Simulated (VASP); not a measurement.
## KLaS2 (space group R-3m): computed properties

All values below come from PBEsol GGA, VASP's PBE PAW potentials (set 64) (plane waves; VASP).

```yaml
space_group: R-3m (166)
cell: a = b = 4.244 Å, c = 21.702 Å, α = β = 90.00°, γ = 120.00°
volume_per_atom: 28.21 Å^3/atom
band gap (over mesh and band path): 2.54 eV
smallest direct gap (over mesh and band path): 2.76 eV
band_edge_character_without_spin_orbit_coupling: indirect, Γ to F
band_gap_with_spin_orbit_coupling: 2.49 eV
density: 3.56 g/cm³
```

```xyz
4
Lattice="2.1220 1.2251 7.2341 -2.1220 1.2251 7.2341 0.0000 -2.4502 7.2341" Properties=species:S:1:pos:R:3 pbc="T T T"
K      0.0000     0.0000    10.8511
La     0.0000     0.0000     0.0000
S      0.0000     0.0000    15.9821
S      0.0000     0.0000     5.7202
```

The structure comes from a computed database's KLaS2 entry (R-3m); how it stands against other phases isn't given here. It was relaxed first. Symmetry was kept, so distortions that lower it aren't found.
